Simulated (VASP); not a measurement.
A 63-atom supercell of GaAs (zinc blende) holds As vacancy in charge state +0. It is relaxed twice, with the total moment held at 1 and at 3 μB. All values below come from HSE06 screened hybrid, VASP's PBE PAW potentials (set 64) (plane waves; VASP 6.6.1). Numerical set-up: PREC = Normal, LREAL = Auto, ISYM = 0, EDIFF = 1E-5, 400 eV cut-off, 1×1×1 Γ-centred mesh, Gaussian smearing of 0.050 eV, potentials Ga As.

The supercell is sampled at Γ alone, which is coarse: total energies, pressure and levels can be off, energies of defects by several tenths of an eV.

**Question.** Which spin state lies lower, and by how much?

**Answer.** The state with 1 μB lies lower, by 1.54 eV.

The cell is a supercell with a defect, built from GaAs (zinc blende). The cell's shape and the atoms' positions in both spin states come from PBE relaxations; the HSE06 energies are single points on them.
